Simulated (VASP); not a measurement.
## FeC (relaxed from the zinc blende structure, space group F-43m): computed properties

These are r2SCAN meta-GGA, VASP's PBE PAW potentials (set 64) (plane waves; VASP) values and carry that method's errors.

```yaml
space_group: F-43m (216)
cell: a = b = c = 4.2304 Å, α = β = γ = 90.00°
volume_per_atom: 9.46 Å³/atom
band gap (over mesh and band path): 0.67 eV
smallest direct gap (over mesh and band path): 0.94 eV
band_edge_character: indirect, X to W
density: 5.95 g/cm³
```

```
CELL_PARAMETERS angstrom
      0.00000     2.11521     2.11521
      2.11521     0.00000     2.11521
      2.11521     2.11521     0.00000
ATOMIC_POSITIONS crystal
  Fe 0.00000 0.00000 0.00000
  C  0.25000 0.25000 0.25000
```

The structure was generated: FeC was put into the zinc blende type (F-43m), which need not be its known phase. It was relaxed first, which changed the volume by -32 %. Symmetry was kept, so distortions that lower it aren't found. No magnetic moments were set, so the gap and cell are those of the non-magnetic state, and whether a magnetic state lies lower wasn't tested.
